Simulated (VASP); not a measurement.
Runs of VASP 6.6.1 on CeC. The structure is cubic, space group Fm-3m (No. 225). The conventional cell has a = 5.192 Å, b = 5.192 Å, c = 5.192 Å, α = 90.00°, β = 90.00°, γ = 90.00°. Ce (site symmetry m-3m) is surrounded by 6 C at 2.60 Å. C (site symmetry m-3m) is surrounded by 6 Ce at 2.60 Å. The cell comes from a database or a generator and needn't be the stable form of this composition.

```csv
task,cell,gap on the mesh (eV),pressure (GPa),moment (μB)
electric field gradients,as given,none,0.0,0.00
electric field gradients,"volume scaled by 1.05, PAW files",none,(a),0.00
electric field gradients,"volume scaled by 0.95, PAW files",none,6.5,0.00
single point,as given,none,0.0,0.00
```

Alike in all rows: level PBE; potentials or basis VASP PAW PBE potentials, release 64 (Ce, C); spin collinear, typed start; k mesh 12 × 12 × 12; cutoff (eV) 520; smearing fermi-dirac 0.08 eV.

**Question.** Estimate the missing entries.

**Answer.** (a) -5.1.

Caveats: the magnetic or orbital state may not be the lowest; spin-orbit coupling is left out, which moves the levels of the heavy elements; without U or exact exchange the f levels are misplaced, which can close gaps and shift moments and volumes.

A k mesh can miss the band edges, and the runs leave out spin-orbit coupling on Ce.

A gap of «none» marks a metal or a gap under the smearing width.

Cost: 4 timed runs behind this (inputs of 2 atoms) needed 82 s to 4.4 min of wall time each, on one MPI rank of Intel Xeon 6975P-C (Granite Rapids). Among them: PBE single point, 82 s. Launch command: `mpirun -np 1 vasp_std > vasp.out`. The hosts were shared with other jobs, which can slow a run.
